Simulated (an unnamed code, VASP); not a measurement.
## TeWSe: VASP beside the unnamed code

Aim: how closely do two programs agree when they are given the same cell, functional and k mesh? Of the first pair: The structure shown is the start of the unnamed-code relaxation below; VASP solves that cell, so the two are compared at the walk's first step.

Method: plane waves, with VASP 6.6.1 beside it; PBE, in the unnamed code.

## (1) The structure

The cell holds 36 atoms: 12 W, 12 Se and 12 Te. Its edges and angles: a = 11.758 Å, b = 11.758 Å, c = 33.900 Å, α = 90.0°, β = 90.0°, γ = 120.0°. It derives from WSe2. Vacuum lies along c.

## (2) the unnamed code: relaxation, PBE

The unnamed code runs on its PAW soft_1 files.

The two programs are compared at the cell with which this relaxation starts, whose forces are those of its first step.

File input.yaml:

```yaml
crystal:
  lattice:
    - [10.1824604423, 5.8788462774, 0.0]
    - [-10.1824604423, 5.8788462774, 0.0]
    - [0.0, 0.0, 33.9]
  atoms:
    - { symbol: W, position: [0.8333333333, 0.0, 0.5] }
    - { symbol: W, position: [0.0, 0.3333333333, 0.5] }
    - { symbol: W, position: [0.1666666667, 0.6666666667, 0.5] }
    - { symbol: W, position: [0.3333333333, 0.0, 0.5] }
    - { symbol: W, position: [0.5, 0.3333333333, 0.5] }
    - { symbol: W, position: [0.6666666667, 0.6666666667, 0.5] }
    - { symbol: W, position: [0.0, 0.8333333333, 0.5] }
    - { symbol: W, position: [0.1666666667, 0.1666666667, 0.5] }
    - { symbol: W, position: [0.3333333333, 0.5, 0.5] }
    - { symbol: W, position: [0.5, 0.8333333333, 0.5] }
    - { symbol: W, position: [0.6666666667, 0.1666666667, 0.5] }
    - { symbol: W, position: [0.8333333333, 0.5, 0.5] }
    - { symbol: Se, position: [0.8333333333, 0.8333333333, 0.5492625369] }
    - { symbol: Te, position: [0.0, 0.1666666667, 0.5492625369] }
    - { symbol: Se, position: [0.1666666667, 0.5, 0.5492625369] }
    - { symbol: Se, position: [0.3333333333, 0.8333333333, 0.5492625369] }
    - { symbol: Te, position: [0.5, 0.1666666667, 0.5492625369] }
    - { symbol: Te, position: [0.6666666667, 0.5, 0.5492625369] }
    - { symbol: Se, position: [0.0, 0.6666666667, 0.5492625369] }
    - { symbol: Se, position: [0.1666666667, 0.0, 0.5492625369] }
    - { symbol: Te, position: [0.3333333333, 0.3333333333, 0.5492625369] }
    - { symbol: Se, position: [0.5, 0.6666666667, 0.5492625369] }
    - { symbol: Se, position: [0.6666666667, 0.0, 0.5492625369] }
    - { symbol: Te, position: [0.8333333333, 0.3333333333, 0.5492625369] }
    - { symbol: Se, position: [0.8333333333, 0.8333333333, 0.4507374631] }
    - { symbol: Te, position: [0.0, 0.1666666667, 0.4507374631] }
    - { symbol: Te, position: [0.1666666667, 0.5, 0.4507374631] }
    - { symbol: Se, position: [0.3333333333, 0.8333333333, 0.4507374631] }
    - { symbol: Te, position: [0.5, 0.1666666667, 0.4507374631] }
    - { symbol: Se, position: [0.6666666667, 0.5, 0.4507374631] }
    - { symbol: Te, position: [0.0, 0.6666666667, 0.4507374631] }
    - { symbol: Te, position: [0.1666666667, 0.0, 0.4507374631] }
    - { symbol: Te, position: [0.3333333333, 0.3333333333, 0.4507374631] }
    - { symbol: Te, position: [0.5, 0.6666666667, 0.4507374631] }
    - { symbol: Se, position: [0.6666666667, 0.0, 0.4507374631] }
    - { symbol: Se, position: [0.8333333333, 0.3333333333, 0.4507374631] }
  periodic: [true, true, false]
kpoints:
  mp_grid: { grid: [3, 3, 1] }
hamiltonian:
  xc: pbe
  pseudopotentials: { kind: paw, paw: { folder: soft_1 } }
scf:
  occupations: { method: fermi_dirac, width: 0.02 }
relax:
  f_tol: 0.02
  max_steps: 100
  cell: {}
```

Launch:

```
$ dft run input.yaml --threads 3 --pin off --max-ram 92160MiB --backend cuda --events-out ev --progress --plain --runs-dir out --devices 1 --max-vram 13GiB
```

Numbers of over 12 decimals in the logs are rounded to 6 here.

Log:

```text
GPUs: using 1 of 1 available (devices: 1).
Engine: dft, x86_64-unknown-linux-gnu
Pseudopotentials: kind: paw
Pseudopotential: W, paw, valence charge 14, recommended cutoff 420 eV (normal), soft_1/W.paw
Pseudopotential: Se, paw, valence charge 16, recommended cutoff 420 eV (normal), soft_1/Se.paw
Pseudopotential: Te, paw, valence charge 16, recommended cutoff 420 eV (normal), soft_1/Te.paw
Functional definition: PBE
  parameter kappa = 0.804
  parameter beta = 0.066725
  exchange = pbe_x(kappa = kappa, mu = beta*pi^2/3)
  correlation = pbe_c(beta = beta)
GPU FFT provider: cuFFT
GPU libraries: cuBLAS 13.8.2, cuFFT 12.4.0, cuSOLVER 12.3.4
Crystal: 36 atoms, lattice volume = 4058.584 Å³
Basis set: ecut = 420 eV, 79277 PW (Γ), exchange–correlation on 160×160×480 points (8 copies of the dense FFT grid, shifted against one another)
Bands: 332, of which v1, the nominal top of the filled ones, is band 276 counted from 1 (275 counted from 0)
Symmetry: 1 space group operations
Space group: P1 (ITA 1), of the structure as read, at distance tolerance 1.6e-4 Å
k-points: 5 of 9 (time reversal used)
Non-local potential: W, projectors of the file, l = 0: 3, l = 1: 2, l = 2: 2, l = 3: 1
Non-local potential: Se, projectors of the file, l = 0: 2, l = 1: 2, l = 2: 3, l = 3: 1
Non-local potential: Te, projectors of the file, l = 0: 2, l = 1: 2, l = 2: 2, l = 3: 1
PAW form: soft (Blöchl's): semilocal exchange-correlation on the pseudo side does not see the compensation charge
PAW one-centre angular grid: W, 590 points (default); XC on 64 Gauss nodes
PAW one-centre angular grid: Se, 590 points (default); XC on 64 Gauss nodes
PAW one-centre angular grid: Te, 590 points (default); XC on 64 Gauss nodes
Initial density: superposition of atomic densities (neutral atoms: chi_scale 0, normalization atom)
Initial wavefunctions: pseudopotential atomic-orbital guess
GPU buffer pool allocated for 1536000 grid points (all kernels)
GPU transforms: local potential and band sums: pruned to the plane-wave sphere, on 80×80×225
Functional: x = pbe(κ = 0.804, μ = 0.219515), c = pbe(β = 0.066725)
SCF iter   1: F=—  HF=-274030.730212 eV  |F-HF|=—  |Δ(HF+E_count)|=         —  Δρ=1.49e-2  dr2=2.19e1  ethr=3.10e-3  ⟨swp⟩=10.8  Hψ=8876  notcnv=0  defer=80
preconditioner: auto → Resta (q_TF=auto, 1.957 Å⁻¹)  ε∞=2.0  [insulator: Δε(μ)=1.046 eV  Ē_g=8.407 eV  σ=0.020 eV  W_gap=1.00  n_scr=524 (ndim 8)  ℏωp=8.6 eV  f_vac=0.778  D(μ)=0.00/eV (n_scr^D=0)  ε∞_Penn≈2.0  vacuum switching on, ρ_ref=5.1e-3 e/Å³]
SCF iter   2: F=—  HF=-274028.520978 eV  |F-HF|=—  |Δ(HF+E_count)|=    2.21e0  Δρ=1.22e-2  dr2=1.71e1  ethr=3.10e-3  ⟨swp⟩=3.8  Hψ=2846  notcnv=0  defer=243
SCF iter   3: F=—  HF=-274027.265094 eV  |F-HF|=—  |Δ(HF+E_count)|=    1.26e0  Δρ=7.46e-3  dr2=8.17e0  ethr=3.10e-3  ⟨swp⟩=4.0  Hψ=4322  notcnv=0  defer=246
SCF iter   4: F=—  HF=-274026.715544 eV  |F-HF|=—  |Δ(HF+E_count)|=   5.50e-1  Δρ=4.07e-3  dr2=2.10e0  ethr=1.48e-3  ⟨swp⟩=4.0  Hψ=4085  notcnv=0  defer=246
SCF iter   5: F=—  HF=-274026.432766 eV  |F-HF|=—  |Δ(HF+E_count)|=   2.83e-1  Δρ=1.67e-3  dr2=1.39e-1  ethr=3.80e-4  ⟨swp⟩=5.2  Hψ=2445  notcnv=0  defer=246
SCF iter   6: F=—  HF=-274026.425780 eV  |F-HF|=—  |Δ(HF+E_count)|=   6.99e-3  Δρ=6.18e-4  dr2=3.21e-2  ethr=2.51e-5  ⟨swp⟩=4.6  Hψ=2527  notcnv=0  defer=239
SCF iter   7: F=—  HF=-274026.425469 eV  |F-HF|=—  |Δ(HF+E_count)|=   3.11e-4  Δρ=3.49e-4  dr2=1.56e-2  ethr=5.81e-6  ⟨swp⟩=3.4  Hψ=2441  notcnv=0  defer=239
SCF iter   8: F=—  HF=-274026.426701 eV  |F-HF|=—  |Δ(HF+E_count)|=   1.23e-3  Δρ=1.71e-4  dr2=1.25e-3  ethr=2.83e-6  ⟨swp⟩=3.0  Hψ=2191  notcnv=0  defer=239
SCF iter   9: F=—  HF=-274026.424449 eV  |F-HF|=—  |Δ(HF+E_count)|=   2.25e-3  Δρ=1.33e-4  dr2=3.56e-3  ethr=2.27e-7  ⟨swp⟩=3.2  Hψ=3218  notcnv=0  defer=239
SCF iter  10: F=—  HF=-274026.426048 eV  |F-HF|=—  |Δ(HF+E_count)|=   1.60e-3  Δρ=3.39e-5  dr2=7.62e-5  ethr=2.27e-7  ⟨swp⟩=3.0  Hψ=2366  notcnv=0  defer=239
SCF iter  11: F=—  HF=-274026.427281 eV  |F-HF|=—  |Δ(HF+E_count)|=   1.23e-3  Δρ=1.30e-5  dr2=1.12e-5  ethr=1.38e-8  ⟨swp⟩=3.0  Hψ=2638  notcnv=0  defer=239
SCF iter  12: F=—  HF=-274026.427287 eV  |F-HF|=—  |Δ(HF+E_count)|=   6.24e-6  Δρ=1.47e-5  dr2=3.32e-5  ethr=2.03e-9  ⟨swp⟩=4.2  Hψ=2780  notcnv=0  defer=239  recentre
SCF iter  13: F=—  HF=-274026.427284 eV  |F-HF|=—  |Δ(HF+E_count)|=   2.62e-6  Δρ=4.27e-6  dr2=1.67e-6  ethr=2.03e-9  ⟨swp⟩=2.8  Hψ=2282  notcnv=0  defer=239
SCF iter  14: F=—  HF=-274026.427285 eV  |F-HF|=—  |Δ(HF+E_count)|=   4.74e-7  Δρ=2.40e-6  dr2=7.33e-7  ethr=3.02e-10  ⟨swp⟩=3.8  Hψ=2634  notcnv=0  defer=239
SCF iter  15: F=-274026.427285 eV  HF=-274026.427285 eV  |F-HF|=9.55e-9  |Δ(HF+E_count)|=   1.68e-8  Δρ=1.07e-6  dr2=6.10e-8  ethr=1.81e-11  ⟨swp⟩=4.6  Hψ=6978  notcnv=0
SCF 1 converged in 15 iterations: F = -274026.427285 eV  dr2 = 6.10e-8
[...]
k-point 4: bands = [... 272 lower, -5.2268, -5.2080, -5.0774, -5.0131, -3.2840, -3.2713, -3.2307, -3.2111, ... 52 higher]
  ° read free of the cell's end (the report's vacuum.weakly_bound_levels)
--- Relaxed structure (5 steps of the walk, 5 accepted, 1 SCFs on fresh bases) ---
  F+E_penalty+E_count = -274031.59868531 eV   max|allowed force component| = 9.464e-3 eV/Å   (the final SCF, on the basis selected at the relaxed cell)
  cell:  # Å, volume = 4154.3260 Å³
    - [10.301391, 5.944188, 0]
    - [-10.304741, 5.949990, 0]
    - [0, 0, 33.9]
  atoms:
    - { symbol: W, position: [0.824809, -0.00864022, 0.500658] }
    - { symbol: W, position: [0.000695803, 0.338241, 0.500824] }
    - { symbol: W, position: [0.170166, 0.670428, 0.498715] }
    - { symbol: W, position: [0.328661, -0.00858641, 0.499711] }
    - { symbol: W, position: [0.504744, 0.338217, 0.501771] }
    - { symbol: W, position: [0.670178, 0.670328, 0.500695] }
    - { symbol: W, position: [-0.00373584, 0.833152, 0.499409] }
    - { symbol: W, position: [0.166666, 0.161934, 0.499778] }
    - { symbol: W, position: [0.333760, 0.505171, 0.499425] }
    - { symbol: W, position: [0.499752, 0.836633, 0.499760] }
    - { symbol: W, position: [0.671177, 0.162529, 0.502422] }
    - { symbol: W, position: [0.833486, 0.500650, 0.501734] }
    - { symbol: Se, position: [0.834290, 0.833022, 0.549415] }
    - { symbol: Te, position: [-0.00229848, 0.162928, 0.554182] }
    - { symbol: Se, position: [0.169568, 0.506817, 0.547386] }
    - { symbol: Se, position: [0.331922, 0.829907, 0.548605] }
    - { symbol: Te, position: [0.495841, 0.160122, 0.555062] }
    - { symbol: Te, position: [0.669884, 0.506659, 0.557485] }
    - { symbol: Se, position: [0.00510441, 0.671396, 0.547146] }
    - { symbol: Se, position: [0.164072, -0.00539133, 0.547436] }
    - { symbol: Te, position: [0.330801, 0.335765, 0.554670] }
    - { symbol: Se, position: [0.500357, 0.670693, 0.547246] }
    - { symbol: Se, position: [0.663324, -0.00728105, 0.550128] }
    - { symbol: Te, position: [0.836662, 0.335567, 0.557649] }
    - { symbol: Se, position: [0.830787, 0.832222, 0.451256] }
    - { symbol: Te, position: [-0.00595617, 0.163794, 0.446782] }
    - { symbol: Te, position: [0.164973, 0.500406, 0.443724] }
    - { symbol: Se, position: [0.335809, 0.833991, 0.450386] }
    - { symbol: Te, position: [0.505346, 0.167250, 0.447714] }
    - { symbol: Se, position: [0.669320, 0.502023, 0.453788] }
    - { symbol: Te, position: [-0.004826, 0.663758, 0.444557] }
    - { symbol: Te, position: [0.165359, -0.00351552, 0.443682] }
    - { symbol: Te, position: [0.337209, 0.334831, 0.446159] }
    - { symbol: Te, position: [0.505074, 0.671718, 0.444473] }
    - { symbol: Se, position: [0.666412, 0.000767851, 0.451901] }
    - { symbol: Se, position: [0.830606, 0.332495, 0.454264] }
```

Run time: 92 s. Hardware: 1 × NVIDIA H100 80GB HBM3 (shared by up to 6 runs) with 3 threads of AMD EPYC 7R13 (Zen 3), shared host; peak memory 2.3 GiB.

## (3) VASP: single point, PBE, start cell, pair 1

The same cell, functional, mesh and smearing now go to VASP, with its own data sets.

Lines of VASP's logs that name or quote its potential files are left out.

File INCAR:

```
SYSTEM = TeWSe
PREC = Accurate
ENCUT = 520
EDIFF = 1E-06
NELM = 120
ISMEAR = -1
SIGMA = 0.02
LREAL = Auto
ALGO = Normal
GGA = PE
NBANDS = 136
LASPH = .TRUE.
LORBIT = 11
LWAVE = .FALSE.
LCHARG = .FALSE.
ISIF = 2
LDIPOL = .TRUE.
IDIPOL = 3
DIPOL = 0.5 0.5 0.5
LVHAR = .TRUE.
GGA_COMPAT = .FALSE.
EFERMI = MIDGAP
NELMDL = -8
KPAR = 4
```

File POSCAR:

```
TeWSe
1.0
   10.1824600000      5.8788460000      0.0000000000
  -10.1824600000      5.8788460000      0.0000000000
    0.0000000000      0.0000000000     33.9000000000
W Se Te
12 12 12
Direct
    0.8333334228      0.0000000240      0.5000000000
    0.9999999880      0.3333332886      0.5000000000
    0.1666667234      0.6666667234      0.5000000000
    0.3333332886      0.9999999880      0.5000000000
    0.5000000731      0.3333333737      0.5000000000
    0.6666667234      0.6666667234      0.5000000000
    0.0000000240      0.8333334228      0.5000000000
    0.1666666383      0.1666666383      0.5000000000
    0.3333333737      0.5000000731      0.5000000000
    0.5000000731      0.8333333737      0.5000000000
    0.6666667234      0.1666667234      0.5000000000
    0.8333333737      0.5000000731      0.5000000000
    0.8333333617      0.8333333617      0.5492625369
    0.1666667114      0.5000000120      0.5492625369
    0.3333333617      0.8333333617      0.5492625369
    0.0000000120      0.6666667114      0.5492625369
    0.1666667114      0.0000000120      0.5492625369
    0.5000000120      0.6666667114      0.5492625369
    0.6666667114      0.0000000120      0.5492625369
    0.8333333617      0.8333333617      0.4507374631
    0.3333333617      0.8333333617      0.4507374631
    0.6666667114      0.5000000120      0.4507374631
    0.6666667114      0.0000000120      0.4507374631
    0.8333333617      0.3333333617      0.4507374631
    0.0000000120      0.1666667114      0.5492625369
    0.5000000120      0.1666667114      0.5492625369
    0.6666667114      0.5000000120      0.5492625369
    0.3333333617      0.3333333617      0.5492625369
    0.8333333617      0.3333333617      0.5492625369
    0.0000000120      0.1666667114      0.4507374631
    0.1666667114      0.5000000120      0.4507374631
    0.5000000120      0.1666667114      0.4507374631
    0.0000000120      0.6666667114      0.4507374631
    0.1666667114      0.0000000120      0.4507374631
    0.3333333617      0.3333333617      0.4507374631
    0.5000000120      0.6666667114      0.4507374631
```

File KPOINTS:

```
Automatic mesh
0
Gamma
3 3 1
0 0 0
```

PAW data sets: W, Se and Te (PBE family, release 64).

Launch:

```
$ mpirun -np 4 vasp_std
```

Log:

```text
[banner, memory and clock lines left out]
running    4 mpi-ranks, on    1 nodes
[...]
LDA part: xc-table for (Slater+PW92), standard interpolation
 POSCAR, INCAR and KPOINTS ok, starting setup
[...]
entering main loop
       N       E                     dE             d eps       ncg     rms          rms(c)
DAV:   1     0.176272366051E+04    0.17627E+04   -0.62474E+04  1376   0.110E+03
DAV:   2     0.105462326196E+03   -0.16573E+04   -0.15862E+04  2160   0.200E+02
DAV:   3    -0.232539575384E+03   -0.33800E+03   -0.33573E+03  1744   0.969E+01
DAV:   4    -0.250442588155E+03   -0.17903E+02   -0.17720E+02  1800   0.265E+01
[...]
DAV:  33    -0.241626814499E+03   -0.58678E-05    0.20852E-07   912   0.301E-04    0.501E-04
DAV:  34    -0.241626817391E+03   -0.28918E-05    0.22774E-07   864   0.237E-04    0.377E-04
DAV:  35    -0.241626818197E+03   -0.80607E-06    0.25012E-07   848   0.148E-04
   1 F= -.24162682E+03 E0= -.24162682E+03  d E =-.335698E-13
```

Parts of OUTCAR (step 3):

```text
  Total       42.8973953     42.5859202     74.0612969      0.0693609      0.0004300     -0.0478496
  in kB       16.9342909     16.8113321     29.2366363      0.0273811      0.0001698     -0.0188892
  external PRESSURE =      20.9940864 kB  Pullay stress =       0.0000000 kB

 POSITION                                       TOTAL-FORCE (eV/Angst)
 -----------------------------------------------------------------------------------
      8.48538      4.89904     16.95000         0.002344     -2.790085      0.057456
      6.78831      7.83846     16.95000        -1.265312      0.599400      0.041577
     -5.09123      4.89904     16.95000         0.001510      1.395194      2.480946
     -6.78831      7.83846     16.95000         1.293969     -2.088100      1.256211
      1.69708      4.89904     16.95000         0.003988      1.366558     -1.170599
      0.00000      7.83846     16.95000        -0.047065      1.456409      0.063527
     -8.48538      4.89904     16.95000        -1.108194     -0.691715      2.441708
      0.00000      1.95961     16.95000         1.134872     -0.778869      1.240799
     -1.69708      4.89904     16.95000        -1.242256      0.788285      2.433021
     -3.39415      7.83846     16.95000        -1.127909      0.695494      1.279319
      5.09123      4.89904     16.95000         2.349396     -0.065105     -1.193577
      3.39415      7.83846     16.95000        -0.043497      0.095068     -1.151597
      0.00000      9.79808     18.62000        -0.073022      0.005397     -0.213619
     -3.39415      3.91923     18.62000        -0.132958      0.086086     -0.014141
[...]
-----------------------------------------------------------------------------------
    total drift:                               -0.000014     -0.000006     -0.005511

  FREE ENERGIE OF THE ION-ELECTRON SYSTEM (eV)
  ---------------------------------------------------
  free  energy   TOTEN  =      -241.6268181973 eV

  energy  without entropy=     -241.6268181973  energy(sigma->0) =     -241.62681820

[... 3 further parts left out ...]
[key lines of the parts left out:]
E-fermi :  -2.1982
```

This run has no spin polarisation, so a moment on W, if there is one, isn't seen. The data set W keeps the semicore shell frozen, which is cheaper and a little less accurate.

## (4) Side by side

Known differences besides the potentials themselves: the unnamed code cuts the interaction across the vacuum, VASP repeats the sheet with a dipole correction (LDIPOL); the data sets hold 552 valence electrons in the unnamed code (on its PAW soft_1 files) and 216 in VASP; the cutoff is 420 eV in the unnamed code and 520 eV in VASP (PREC = Accurate, projectors in real space). Total energies have different zeros and are not compared.

Forces on 9 of the 36 atoms, those with the largest forces and the largest differences (eV/Å; atoms numbered as in POSCAR):

```tsv
atom	unnamed code x, y, z	VASP x, y, z
Te25	0.047, -0.180, 3.953	0.042, -0.193, 3.897
Te26	0.134, -0.251, 3.952	0.144, -0.256, 3.897
Te27	-0.172, 0.291, 3.815	-0.176, 0.304, 3.751
Te28	-0.089, -0.002, 3.997	-0.092, 0.001, 3.955
Te30	-0.169, -0.293, -3.956	-0.173, -0.306, -3.901
Te32	0.242, 0.079, -3.954	0.251, 0.074, -3.899
Te33	-0.076, -0.030, -3.762	-0.077, -0.024, -3.685
Te35	-0.040, 0.120, -4.011	-0.045, 0.123, -3.971
Te36	0.002, 0.247, -3.765	-0.003, 0.259, -3.687
```

The forces differ by 25 meV/Å r.m.s., which is 1.7 % of the r.m.s. force of 1.487 eV/Å (both taken over all components). Where the cell holds vacuum, a pressure given here is an average over it and none of the material.

## (5) the unnamed code: relaxation, PBE

This run makes the geometry at which the two programs are then compared.

The structure compared here is the end of the unnamed-code relaxation.

This is the run of step 2 again, met here at its other cell.

[end of part 1 of 2]

[Lines on the potential files, build, host, timing and source positions are cut from VASP's logs without a mark.]

[Logs are printed without paths, hosts, clocks, repeated set-up lines and the standing remarks that a program may print on its own settings, such as how far it seeks lower states.]

[Hosts, paths, dates, database ids (printed as entryN), source tags and the programs' standing remarks are cut or masked in the printed files.]

[VASP runs that did not converge can be left out without a line of their own.]
